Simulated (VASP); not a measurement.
All values below come from PBE GGA, VASP's PBE PAW potentials (set 64) (plane waves; VASP 6.6.1).

The input files of a VASP run:

POSCAR:
```
PtAs2
1
    6.0183570000     0.0000000000     0.0000000000
    0.0000000000     6.0183570000     0.0000000000
    0.0000000000     0.0000000000     6.0183570000
As Pt
8 4
Direct
  0.6170000000   0.8830000000   0.1170000000
  0.1170000000   0.6170000000   0.8830000000
  0.6170000000   0.6170000000   0.6170000000
  0.3830000000   0.3830000000   0.3830000000
  0.8830000000   0.1170000000   0.6170000000
  0.8830000000   0.3830000000   0.1170000000
  0.1170000000   0.8830000000   0.3830000000
  0.3830000000   0.1170000000   0.8830000000
  0.0000000000   0.5000000000   0.5000000000
  0.5000000000   0.0000000000   0.5000000000
  0.0000000000   0.0000000000   0.0000000000
  0.5000000000   0.5000000000   0.0000000000
```

**KPOINTS**
```
K-points
0
gamma
  6 6 6
0 0 0
```

**INCAR**
```
! general
SYSTEM   =  PtAs2
PREC     =  Accurate
ENCUT    =  420
LREAL    =  F
LASPH    =  T

! electronic loop
EDIFF    =  1E-09
NELM     =  100
ALGO     =  Normal
LMAXMIX  =  6

! smearing
ISMEAR   =  0
SIGMA    =  0.01

! functional
GGA      =  PE

! ions
ISIF     =  2

! output
LWAVE    =  F
LCHARG   =  F
```

POTCAR, in this order: As Pt (PBE.64 set). Program: vasp_std.

Output of the run:

**OSZICAR**
```
       N       E                     dE             d eps       ncg     rms          rms(c)
DAV:   1     0.377351360944E+03    0.37735E+03   -0.31564E+04  2304   0.125E+03
DAV:   2    -0.460993055656E+02   -0.42345E+03   -0.40595E+03  2696   0.248E+02
DAV:   3    -0.705570215288E+02   -0.24458E+02   -0.23926E+02  2792   0.562E+01
DAV:   4    -0.711428448004E+02   -0.58582E+00   -0.58241E+00  2776   0.875E+00
DAV:   5    -0.711603495213E+02   -0.17505E-01   -0.17490E-01  2824   0.133E+00    0.218E+01
DAV:   6    -0.685684197450E+02    0.25919E+01   -0.21661E+01  2672   0.252E+01    0.939E+00
DAV:   7    -0.680549910275E+02    0.51343E+00   -0.34242E+00  2544   0.105E+01    0.518E+00
DAV:   8    -0.679736722138E+02    0.81319E-01   -0.32702E-01  2672   0.216E+00    0.125E+00
DAV:   9    -0.679546630288E+02    0.19009E-01   -0.62509E-02  2576   0.148E+00    0.326E-01
DAV:  10    -0.679554286782E+02   -0.76565E-03   -0.61909E-03  2640   0.318E-01    0.962E-02
DAV:  11    -0.679554683046E+02   -0.39626E-04   -0.51684E-04  2832   0.107E-01    0.225E-02
DAV:  12    -0.679554598412E+02    0.84635E-05   -0.75100E-05  2648   0.461E-02    0.593E-03
DAV:  13    -0.679554603847E+02   -0.54352E-06   -0.94015E-06  2608   0.106E-02    0.234E-03
DAV:  14    -0.679554602827E+02    0.10199E-06   -0.67754E-07  2648   0.387E-03    0.942E-04
DAV:  15    -0.679554605867E+02   -0.30396E-06   -0.50097E-08  2632   0.105E-03    0.139E-04
DAV:  16    -0.679554605863E+02    0.40109E-09   -0.21298E-09  1928   0.201E-04
   1 F= -.67955461E+02 E0= -.67955461E+02  d E =-.377062E-23
```

File OUTCAR:
```
------------------------ aborting loop because EDIFF is reached ----------------------------------------
  FORCE on cell =-STRESS in cart. coord.  units (eV):
  Direction    XX          YY          ZZ          XY          YZ          ZX
  --------------------------------------------------------------------------------------
  Total        3.9126918      3.9126918      3.9126918     -0.0000000      0.0000000      0.0000000
  in kB       28.7575831     28.7575831     28.7575831     -0.0000000      0.0000000      0.0000000
  external PRESSURE =      28.7575831 kB  Pullay stress =       0.0000000 kB
  volume of cell :      217.99
      direct lattice vectors                 reciprocal lattice vectors
     6.018357000  0.000000000  0.000000000     0.166158305  0.000000000  0.000000000
     0.000000000  6.018357000  0.000000000     0.000000000  0.166158305  0.000000000
     0.000000000  0.000000000  6.018357000     0.000000000  0.000000000  0.166158305
  FREE ENERGIE OF THE ION-ELECTRON SYSTEM (eV)
  ---------------------------------------------------
  free  energy   TOTEN  =       -67.9554605863 eV

  energy  without entropy=      -67.9554605863  energy(sigma->0) =      -67.95546059
```
(Selected blocks of OUTCAR.)

The structure is a typed PtAs2 crystal. The cell was not relaxed at this level. The run is one of a series of settings (EDIFF = 1E-09, ENCUT = 420, KPOINTS 6×6×6 Γ-centred mesh against the base run), some of them coarse on purpose.
